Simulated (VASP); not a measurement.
A cell of SrO (rock salt) near equilibrium:

```xyz
2
Lattice="0.0000 2.6024 2.6024 2.6024 0.0000 2.6024 2.6024 2.6024 0.0000" Properties=species:S:1:pos:R:3 pbc="T T T"
Sr     0.0000     0.0000     0.0000
O      2.6024     2.6024     2.6024
```

These are PBE GGA, VASP's PBE PAW potentials (set 64) (plane waves; VASP) values and carry that method's errors.

```
run               ΔE (meV/atom)    σxx    σyy    σzz  largest shear component, with its sign (GPa)  gap (eV)
----------------  -------------  -----  -----  -----  --------------------------------------------  --------
as it is                    0.0  -0.06  -0.06  -0.06                                          0.00      3.28
after one change            5.9   3.40   1.37   3.40                                          0.00      3.24
```
Stress is in GPa, positive when the cell is compressed; gaps are those on the k-mesh, and 0.00 means metallic.

Q: What was changed between the two runs?
(A) shear strain γ_xy = +1.0 %
(B) biaxial strain of -1.5 % in the xz plane
(C) uniaxial strain of -2.0 % along z
(D) uniaxial strain of -4.0 % along x

A: B, biaxial strain of -1.5 % in the xz plane

The compound is SrO in the rock salt structure.
